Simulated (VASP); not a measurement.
Computed with PBE GGA, VASP's PBE PAW potentials (set 64) (plane waves; VASP).

Input for VASP

### INCAR
```
SYSTEM = Zn16
PREC = Normal
ENCUT = 400
EDIFF = 1E-5
NELM = 100
ALGO = Normal
LREAL = .FALSE.
LASPH = .TRUE.
ISMEAR = 1
SIGMA = 0.1
GGA = PE
LMAXMIX = 4
LWAVE = .TRUE.
LCHARG = .FALSE.
NELMIN = 4
LDIPOL = .TRUE.
IDIPOL = 3
DIPOL = 0.5 0.5 0.5
IBRION = 2
ISIF = 2
NSW = 50
EDIFFG = -0.03
```

### KPOINTS
```
Regular mesh
0
Gamma
  6 6 1
```

### POSCAR
```
Zn16
1.0
  5.3549079946   0.0000000000   0.0000000000
  2.6774534940   4.6374863440   0.0000000000
  0.0000000000   0.0000000000  21.0581613024
Zn
16
Cart
 -0.0000028452   1.5458272355   6.8801435189
  2.6774511521   1.5458272355   6.8801435189
  1.3387239018   3.8645704075   6.8801435189
  4.0161778991   3.8645704075   6.8801435189
  0.0000000000   0.0000000000   9.3127612544
  2.6774539973   0.0000000000   9.3127612544
  1.3387267470   2.3187431720   9.3127612544
  4.0161807443   2.3187431720   9.3127612544
 -0.0000028452   1.5458272355  11.7454000480
  2.6774511521   1.5458272355  11.7454000480
  1.3387239018   3.8645704075  11.7454000480
  4.0161778991   3.8645704075  11.7454000480
  0.0000000000   0.0000000000  14.1780177835
  2.6774539973   0.0000000000  14.1780177835
  1.3387267470   2.3187431720  14.1780177835
  4.0161807443   2.3187431720  14.1780177835
```

POTCAR, in this order: Zn (PBE.64 set). Program: vasp_std.

**Question.** What will the output report for the number of irreducible k-points (NKPTS), largest plane-wave count, number of space-group operations, FFT grid (NGX, NGY, NGZ)?

**Answer.** 
```yaml
number of irreducible k-points (NKPTS): 7
largest_plane_wave_count: 9519
number_of_space_group_operations: 12
FFT grid (NGX, NGY, NGZ): 28 × 28 × 108
```

The cell is a thin slab with vacuum, built from Zn (hcp): (001) face.
